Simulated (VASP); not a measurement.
# Si2TeO6 in VASP: a series of runs

Runs on Si2TeO6. Level: PBE. Tasks: single point.

Program: VASP 6.6.1. These are calculated values, not measurements. Logs are shortened: lines on timing, memory, paths and dates and some standing lists are left out, and cuts for length are marked.

### Step 1. The cell of the first run

The cell holds a disordered packing, 18 atoms: a = 6.741 Å, b = 6.511 Å, c = 6.296 Å, α = 92.46°, β = 91.47°, γ = 90.35°.

### Step 2. Single point, PBE

INCAR

```
SYSTEM = Si2TeO6
PREC = Accurate
ENCUT = 520
EDIFF = 1E-7
ISMEAR = -1
SIGMA = 0.293
LREAL = Auto
LASPH = .True.
NELM = 60
ALGO = Normal
ISIF = 2
LWAVE = .False.
LCHARG = .True.
GGA = PE
LELF = .True.
LVHAR = .True.
NBANDS = 65
ISYM = 0
```

KPOINTS

```
regular mesh
0
Gamma
  1 1 1
  0 0 0
```

POSCAR

```
Si2TeO6
1.0
    6.7408150000     -0.0209520000     -0.0836220000
   -0.0209520000      6.5091140000     -0.1374820000
   -0.0836220000     -0.1374820000      6.2942280000
Te O Si
2 12 4
Direct
    0.9867767964      0.7126009373      0.7430630176
    0.2654077269      0.2167210350      1.0398895887
    0.5925979067      0.4228900812      0.2636682364
    0.5776197621      0.2646011357      0.7895773101
    0.2483878428      0.7118710543      0.9473867398
    0.7558287416      0.9149287028     -0.3048464182
    0.0544909154      0.2301669139      0.7997264235
    0.4703574561      0.4910991664      0.4517720881
    0.8275281850      0.1739401808      0.1332545001
    0.0183235687     -0.0847619767      0.1383214919
    0.3062150728      0.7712533027      0.3767173295
    0.1117067578      0.4469853537      0.2059189122
    0.5880958552     -0.0138239103      0.3996436438
    0.7914444919      0.5672128376      0.8559787994
    0.7184831951      0.2055116611      0.3791636013
    0.7908842369      0.2402807182      0.8380804755
    0.3565951662      0.0016971318      0.5180273937
    0.1652479286      0.6841717993      0.1904755706
```

Potentials or basis: VASP PAW PBE potentials, release 64 (Te, O, Si).

Command:

```sh
$ cat potpaw_PBE.64/Te/POTCAR potpaw_PBE.64/O/POTCAR potpaw_PBE.64/Si/POTCAR > POTCAR
$ mpirun -np 1 vasp_gam > vasp.out
```

OUTCAR:

```text
SYSTEM = Si2TeO6
   PREC = Accurate
   ENCUT = 520
   EDIFF = 1E-7
   ISMEAR = -1
   LREAL = Auto
   LASPH = .True.
   NELM = 60
   ISIF = 2
   GGA = PE
   ISYM = 0

 ion  position               nearest neighbor table
   1  0.987  0.713  0.743-  14 1.80   6 2.07   5 2.16  10 2.77  18 3.05
   2  0.265  0.217  0.040-   7 2.05  12 2.09  10 2.67   4 2.69  18 3.23
   3  0.593  0.423  0.264-   8 1.51  15 1.82
   4  0.578  0.265  0.790-  16 1.47   2 2.69
   5  0.248  0.712  0.947-  18 1.66   1 2.16
   6  0.756  0.915  0.695-   1 2.07  16 2.27
   7  0.054  0.230  0.800-  16 1.80   2 2.05
   8  0.470  0.491  0.452-   3 1.51  15 2.54
   9  0.828  0.174  0.133-  15 1.74  16 1.94
  10  0.018  0.915  0.138-  18 1.84   2 2.67   1 2.77
  11  0.306  0.771  0.377-  18 1.57  17 1.74
  12  0.112  0.447  0.206-  18 1.59   2 2.09
  13  0.588  0.986  0.400-  15 1.68  17 1.75
  14  0.791  0.567  0.856-   1 1.80  16 2.13
  15  0.718  0.206  0.379-  13 1.68   9 1.74   3 1.82   8 2.54  16 2.92  17 2.94
  16  0.791  0.240  0.838-   4 1.47   7 1.80   9 1.94  14 2.13   6 2.27  15 2.92
  17  0.357  0.002  0.518-  11 1.74  13 1.75  15 2.94  18 3.11
  18  0.165  0.684  0.190-  11 1.57  12 1.59   5 1.66  10 1.84   1 3.05  17 3.11   2 3.23

IMPORTANT INFORMATION: All symmetrisations will be switched off!
NOSYMM: (Re-)initialisation of all symmetry stuff for point group C_1.

----------------------------------------------------------------------------------------

                                     Primitive cell

  volume of cell :     275.9940

  direct lattice vectors                    reciprocal lattice vectors
     6.740815000 -0.020952000 -0.083622000     0.148376224  0.000519479  0.001982600
    -0.020952000  6.509114000 -0.137482000     0.000519479  0.153703468  0.003364177
    -0.083622000 -0.137482000  6.294228000     0.001982600  0.003364177  0.158975541

  length of vectors
     6.741366218  6.510599462  6.296284623     0.148390378  0.153741158  0.159023492

  position of ions in fractional coordinates (direct lattice)
     0.986776796  0.712600937  0.743063018
     0.265407727  0.216721035  0.039889589
     0.592597907  0.422890081  0.263668236
     0.577619762  0.264601136  0.789577310
     0.248387843  0.711871054  0.947386740
     0.755828742  0.914928703  0.695153582
[... 10 lines left out ...]
     0.356595166  0.001697132  0.518027394
     0.165247929  0.684171799  0.190475571

  ion indices of the primitive-cell ions
   primitive index   ion index
                 1           1
                 2           2
                 3           3
                 4           4
                 5           5
                 6           6
[... 10 lines left out ...]
                17          17
                18          18

----------------------------------------------------------------------------------------

 KPOINTS: regular mesh

Automatic generation of k-mesh.
 Grid dimensions read from file:
 generate k-points for:    1    1    1

 Generating k-lattice:

  Cartesian coordinates                     Fractional coordinates (reciprocal lattice)
     0.148376224  0.000519479  0.001982600     1.000000000 -0.000000000  0.000000000
     0.000519479  0.153703468  0.003364177    -0.000000000  1.000000000  0.000000000
     0.001982600  0.003364177  0.158975541    -0.000000000 -0.000000000  1.000000000

  Length of vectors
     0.148390378  0.153741158  0.159023492

  Shift w.r.t. Gamma in fractional coordinates (k-lattice)
     0.000000000  0.000000000  0.000000000

 Subroutine IBZKPT returns following result:
 ===========================================

 Found      1 irreducible k-points:

 Following reciprocal coordinates:
            Coordinates               Weight
  0.000000  0.000000  0.000000      1.000000
   k-points           NKPTS =      1   k-points in BZ     NKDIM =      1   number of bands    NBANDS=     65
   number of dos      NEDOS =    301   number of ions     NIONS =     18
   total plane-waves  NPLWV = 115200
   dimension x,y,z NGX =    50 NGY =   48 NGZ =   48
   dimension x,y,z NGXF=   100 NGYF=   96 NGZF=   96
   ions per type =               2  12   4
   NGX,Y,Z   is equivalent  to a cutoff of  12.33, 12.26, 12.67 a.u.
   NGXF,Y,Z  is equivalent  to a cutoff of  24.66, 24.51, 25.35 a.u.
 SYSTEM =  Si2TeO6
   PREC   = accura    normal or accurate (medium, high low for compatibility)
   ISTART =      0    job   : 0-new  1-cont  2-samecut
   ICHARG =      2    charge: 1-file 2-atom 10-const
   ISPIN  =      1    spin polarized calculation?
   LNONCOLLINEAR =      F non collinear calculations
   LSORBIT =      F    spin-orbit coupling
   LASPH  =      T    aspherical Exc in radial PAW
   ENCUT  =  520.0 eV  38.22 Ry    6.18 a.u.  12.53 12.11 11.71*2*pi/ulx,y,z
   NELM   =     60;   NELMIN=  2; NELMDL= -5     # of ELM steps
   EDIFF  = 0.1E-06   stopping-criterion for ELM
   LREAL  =      T    real-space projection
   EDIFFG = 0.1E-05   stopping-criterion for IOM
   NSW    =      0    number of steps for IOM
   IBRION =     -1    ionic relax: 0-MD 1-quasi-New 2-CG
   NFREE  =      0    steps in history (QN), initial steepest desc. (CG)
   ISIF   =      2    stress and relaxation
   ISYM   =      0    0-nonsym 1-usesym 2-fastsym
   POTIM  = 0.5000    time-step for ionic-motion
   TEBEG  =    0.0;   TEEND  =   0.0 temperature during run
   PSTRESS=    0.0 pullay stress
   NELECT =     100.0000    total number of electrons
   NUPDOWN=      -1.0000    fix difference up-down
   EMIN   =  10.00;   EMAX   =-10.00  energy-range for DOS
   EFERMI =   0.00;   METHOD = LEGACY
   ISMEAR =    -1;   SIGMA  =   0.29  broadening in eV -4-tet -1-fermi 0-gaus
   EFERMI_NEDOS =   21; number of points for ismear=-14 and -15
   IALGO  =     38    algorithm
   IMIX   =      4    mixing-type and parameters
     AMIX     =   0.40;   BMIX     =  1.00
     AMIX_MAG =   1.60;   BMIX_MAG =  1.00
  volume/ion in A,a.u.               =      15.33       103.47
  Fermi-wavevector in a.u.,A,eV,Ry     =   1.167101  2.205500 18.532819  1.362124
  Thomas-Fermi vector in A             =   2.303605
   LORBIT       =      0    0 simple, 1 ext, 2 COOP (PROOUT), +10 PAW based schemes
   GGA     = PE    functional components
   LHFCALC =     F    Hartree Fock is set to
   AEXX    =    0.0000 exact exchange contribution
   IVDW    =     0    specifies the selected vdW correction
   LEPSILON=     F    determine dielectric tensor
   LRPA    =     F    only Hartree local field effects (RPA)
 non-spin polarized calculation
  energy-cutoff  :      520.00
  volume of cell :      275.99
 maximum number of plane-waves:      3722
 NGX is ok and might be reduce to    50
   NGX = 25   NGY = 25   NGZ = 23

 number of electron     100.0000000 magnetization

 number of electron      99.9999997 magnetization

 Free energy of the ion-electron system (eV)
  ---------------------------------------------------
  ext. energy  EPLUGINS =         0.00000000
  ---------------------------------------------------
  free energy    TOTEN  =      -103.72286901 eV

  energy without entropy =     -101.81273758  energy(sigma->0) =     -102.76780329

 E-fermi :   2.7736     XC(G=0):  -9.0896

 val. band max:        2.6302553903   @ k =   0.0000   0.0000   0.0000
 cond. band min:       3.2934183556   @ k =   0.0000   0.0000   0.0000
 fundamental gap:      0.6631629653
 Fermi energy:         2.7735779216

 k-point     1 :       0.0000    0.0000    0.0000
  band No.  band energies     occupation
      1     -18.6057      2.00000
      2     -17.5982      2.00000
      3     -16.9597      2.00000
      4     -16.7987      2.00000
      5     -16.4094      2.00000
      6     -16.1496      2.00000
[... 54 lines left out ...]
     61       8.3186      0.00000
     62       8.5774      0.00000
 [bands above 62 left out]

------------------------ aborting loop because EDIFF is reached ----------------------------------------

  FORCE on cell =-STRESS in cart. coord.  units (eV):
  Direction    XX          YY          ZZ          XY          YZ          ZX
  --------------------------------------------------------------------------------------
  -------------------------------------------------------------------------------------
  Total        4.2979020     -3.9115927     -9.3006227      3.9380064     -1.8402290      3.6701672
  in kB       24.9498227    -22.7072519    -53.9912001     22.8605869    -10.6827440     21.3057490
  external PRESSURE =     -17.2495431 kB  Pullay stress =       0.0000000 kB

 VOLUME and BASIS-vectors are now :
 -----------------------------------------------------------------------------
  energy-cutoff  :      520.00
  volume of cell :      275.99
      direct lattice vectors                 reciprocal lattice vectors
     6.740815000 -0.020952000 -0.083622000     0.148376224  0.000519479  0.001982600
    -0.020952000  6.509114000 -0.137482000     0.000519479  0.153703468  0.003364177
    -0.083622000 -0.137482000  6.294228000     0.001982600  0.003364177  0.158975541

 POSITION                                       TOTAL-FORCE (eV/Angst)
 -----------------------------------------------------------------------------------
      6.57461      4.51557      4.49652        -0.375513      2.966592     -1.139521
      1.78119      1.39962      0.19908        -2.072351      0.532514     -0.068807
      3.96368      2.70397      1.55189        -1.427735     -0.488496      2.916811
      3.82206      1.60166      4.88510        -7.425425      0.213395     -1.446246
      1.58020      4.49820      5.84443         0.074677     -0.776736     -0.881450
      5.01760      5.84397      4.18646         3.161379      0.310060      1.570180
[... 10 lines left out ...]
      2.36039     -0.06764      3.23053         1.340816     -1.334380     -1.310934
      1.08364      4.42370      1.09102        -0.839611      3.786254     -2.236034
 -----------------------------------------------------------------------------------
    total drift:                               -0.009141      0.011528     -0.000472

  FREE ENERGIE OF THE ION-ELECTRON SYSTEM (eV)
  ---------------------------------------------------
  free  energy   TOTEN  =      -103.7228690051 eV

  energy  without entropy=     -101.8127375782  energy(sigma->0) =     -102.76780329
```

Wall time 44 s (1 thread of AMD EPYC 7R13 (Zen 3), shared host); peak memory 0.28 GiB.

Results:

```
Free energy   : -103.7229 eV
Pressure      : -1.7 GPa
Largest force : 8.251 eV/Å
```

Forces on the atoms (eV/Å):
```
Te  -0.376  2.967 -1.140
Te  -2.072  0.533 -0.069
O   -1.428 -0.488  2.917
O   -7.425  0.213 -1.446
O    0.075 -0.777 -0.881
O    3.161  0.310  1.570
O   -0.200  0.255  0.830
O    1.543 -1.349 -1.466
O   -1.558  1.255 -0.615
O    1.452 -2.704  0.359
O   -0.005  1.624  1.900
O    0.513 -2.019 -0.143
O   -1.308  2.318 -0.317
O   -0.548 -3.169  1.381
Si   0.359 -0.107 -2.916
Si   7.315 -1.314  3.584
Si   1.341 -1.334 -1.311
Si  -0.840  3.786 -2.236
```

Stress tensor (GPa, compression positive):
```
 2.49  2.29  2.13
 2.29 -2.27 -1.07
 2.13 -1.07 -5.40
```

Levels at points of the mesh, in eV from the Fermi level:
```tsv
k point	band 48	band 49	band 50	band 51	band 52	band 53	band 54	band 55
(0.00, 0.00, 0.00)	-0.46	-0.36	-0.28	-0.14	0.52	1.20	1.81	2.32
```

Caveat: the k points lie up to 1.00 Å⁻¹ apart; the atoms stand as in a frame of molecular dynamics; spin-orbit coupling is left out, which moves the levels of the heavy elements.

### Step 3. Single point, PBE

INCAR

```
SYSTEM = Si2TeO6
ALGO     = Normal         ! electronic algorithm
EDIFF    = 1E-6           ! SCF threshold, eV
ENCUT    = 520            ! plane-wave cutoff, eV
GGA      = PE             ! functional
ISIF     = 2              ! what is computed and relaxed
ISMEAR   = -1             ! smearing method
ISYM     = 0            
LASPH    = .TRUE.         ! aspherical terms in the spheres
LCHARG   = .FALSE.        ! write CHGCAR
LREAL    = Auto         
LWAVE    = .FALSE.        ! write WAVECAR
NBANDS   = 65             ! bands
NELM     = 60             ! most SCF steps
PREC     = Accurate       ! precision mode
SIGMA    = 0.293          ! smearing width, eV
```

KPOINTS

```
k-points
0
G
  1 1 1
  0 0 0
```

POSCAR

```
Si2TeO6
1.0
    6.7408150000     -0.0209520000     -0.0836220000
   -0.0209520000      6.5091140000     -0.1374820000
   -0.0836220000     -0.1374820000      6.2942280000
Te O Si
2 12 4
Direct
    0.9182333621      0.7435506965      0.7627938402
    0.3062347177      0.2771506913      1.0301800619
    0.4291424303      0.2613581064      0.3495462483
    0.7953938109      0.2373466379      0.5786592592
    0.2755950766      0.8653270830      0.8688872900
    1.0643913234      1.1802698390     -0.1729331398
   -0.1226833892      0.4923915331      0.9024823922
    0.4431009129      0.4063813504      0.5199203310
    0.8156169205      0.2420103205      0.1438876350
   -0.0289894324     -0.1969081840      0.1088256598
    0.2366363068      0.8568341118      0.3686730555
    0.2769077775      0.5289268517      0.0902038349
    0.5747313985     -0.0609068863      0.3797105203
    0.6235398613      0.9080964666      0.8264501332
    0.6782880331      0.1734256354      0.3738434174
    0.8434532325      0.2307775580      0.8514380169
    0.4467319164     -0.1116323797      0.5955265957
    0.2050384038      0.7386562175      0.1127170251
```

Potentials or basis: VASP PAW PBE potentials, release 64 (Te, O, Si).

Command:

```sh
$ cat potpaw_PBE.64/Te/POTCAR potpaw_PBE.64/O/POTCAR potpaw_PBE.64/Si/POTCAR > POTCAR
$ mpirun -np 1 vasp_gam > vasp.out
```

Run time: 38 s. Hardware: 1 thread of AMD EPYC 7R13 (Zen 3), shared host; peak memory 0.28 GiB.

Results (log left out):

* Free energy: -106.7234 eV
* Pressure: 4.0 GPa
* Largest force: 12.583 eV/Å

Forces in eV/Å, atoms in the order of the input:
```
Te   -0.673   1.250   2.053
Te    0.639 -12.182  -3.086
O     1.742   0.250  -0.735
O     0.812   0.316   2.872
O    -0.234  -1.886   0.076
O     3.569  -1.050  -0.329
O    -1.035   0.163  -1.278
O    -0.089   2.049   1.900
O    -2.616  -1.802   1.262
O    -0.381  -0.117  -2.124
O     0.398  -1.547   0.345
O     0.885   2.305   1.270
O     2.465   0.160   1.000
O     0.957  -0.068  -2.305
Si   -0.373  -0.510  -5.042
Si   -2.753   2.353   1.556
Si   -1.503  -1.449  -0.018
Si   -1.809  11.765   2.583
```

Stress tensor (GPa, compression positive):
```
  4.79  -9.25   3.53
 -9.25  20.47   3.01
  3.53   3.01 -13.41
```

Levels at points of the mesh, in eV from the Fermi level:
| k point | band 48 | band 49 | band 50 | band 51 | band 52 | band 53 |
| --- | --- | --- | --- | --- | --- | --- |
| (0.00, 0.00, 0.00) | -1.25 | -0.93 | -0.13 | 0.22 | 0.71 | 0.98 |

Caveat: the k points lie up to 1.00 Å⁻¹ apart; the atoms stand as in a frame of molecular dynamics; spin-orbit coupling is left out, which moves the levels of the heavy elements.

### Step 4. Single point, PBE

INCAR

```
PREC     = Accurate       # precision mode
ENCUT    = 520            # plane-wave cutoff, eV
EDIFF    = 1E-6           # SCF threshold, eV
ISMEAR   = -1             # smearing method
SIGMA    = 0.293          # smearing width, eV
LREAL    = Auto         
LASPH    = True           # aspherical terms in the spheres
NELM     = 60             # most SCF steps
ALGO     = Normal         # electronic algorithm
ISIF     = 2              # what is computed and relaxed
LWAVE    = False          # write WAVECAR
LCHARG   = False          # write CHGCAR
GGA      = PE             # functional
ISYM     = 0            
NBANDS   = 65             # bands
```

KPOINTS

```
regular mesh
0
Gamma
  1 1 1
```

POSCAR

```
Si2TeO6
1.0
    6.7408150000     -0.0209520000     -0.0836220000
   -0.0209520000      6.5091140000     -0.1374820000
   -0.0836220000     -0.1374820000      6.2942280000
Te O Si
2 12 4
Direct
    0.9068392791      0.7752702895      0.7033837071
    0.3608379447      0.2570575205      0.9916165688
    0.4909963752      0.4025646839      0.3248211690
    0.7986493298      0.2494205723      0.5575030795
    0.3428214499      0.8907289802      0.7939707009
    1.0339360868      1.1998981696     -0.0769341048
   -0.1720032392      0.5718172959      0.9214353739
    0.4637637628      0.3718357134      0.7913710102
    0.6879144311      0.1962165901      0.0384920962
    0.2361401397     -0.0498532763      0.0924101546
    0.2149281235      0.7481959049      0.4464676508
    0.2421446733      0.5099201528      0.0708019259
    0.4570328292      0.0398911457      0.3195564752
    0.6603889484      0.8262405828      0.5594381475
    0.6366705228      0.2155280992      0.3582246936
    0.8285618046      0.3130648154      0.8564433592
    0.3979843520     -0.1085316217      0.5421999494
    0.1935035480      0.7348327436      0.1810696131
```

Command:

```sh
$ cat potpaw_PBE.64/Te/POTCAR potpaw_PBE.64/O/POTCAR potpaw_PBE.64/Si/POTCAR > POTCAR
$ mpirun -np 1 vasp_gam > vasp.out
```

Wall time 41 s (1 thread of AMD EPYC 7R13 (Zen 3), shared host); peak memory 0.28 GiB.

The run converged. Its results:

```
Free energy   : -110.7597 eV
Pressure      : 5.3 GPa
Largest force : 10.108 eV/Å
```

Forces in eV/Å, atoms in the order of the input:
```
Te  -0.744 -0.380  0.904
Te  -3.713 -5.190  6.317
O    0.750  1.275 -0.291
O    0.198 -0.058  1.132
O    1.023  1.191 -3.897
O   -0.001  0.769 -1.127
O    0.475 -0.098 -1.441
O    4.386  3.858 -8.249
O   -0.084 -0.446  1.589
O   -3.211 -1.301  1.217
O   -0.511 -0.937 -1.870
O   -2.896  4.675  1.269
O    1.474 -2.025  4.764
O   -0.941 -0.311  0.153
Si   0.076  1.457 -0.551
Si  -0.540 -0.506 -0.520
Si   2.908  0.210  1.295
Si   1.352 -2.185 -0.692
```

Stress tensor (GPa, compression positive):
```
 3.56 -0.18 -1.63
-0.18  8.01 -3.50
-1.63 -3.50  4.22
```

Levels at points of the mesh, in eV from the Fermi level:
```tsv
k point	band 47	band 48	band 49	band 50	band 51	band 52	band 53	band 54
(0.00, 0.00, 0.00)	-1.08	-0.80	-0.57	-0.45	0.08	2.02	2.20	2.75
```

Caveat: the k points lie up to 1.00 Å⁻¹ apart; the atoms stand as in a frame of molecular dynamics; spin-orbit coupling is left out, which moves the levels of the heavy elements.

### Step 5. The runs side by side

```csv
cell,pressure (GPa),largest force (eV/Å)
"as given, atomic positions A",-1.7,8.25
"as given, atomic positions B",4.0,12.58
"as given, atomic positions C",5.3,10.11
```

Alike in all rows: task single point; level PBE; potentials or basis VASP PAW PBE potentials, release 64 (Te, O, Si); no spin polarisation; k mesh 1 × 1 × 1; cutoff (eV) 520; smearing fermi-dirac 0.293 eV.

Caveats: all runs use coarse meshes; the atoms stand as in a frame of molecular dynamics; spin-orbit coupling is left out, which moves the levels of the heavy elements.

Total energies depend on the potentials used, so only differences within one code and one set of settings carry meaning.
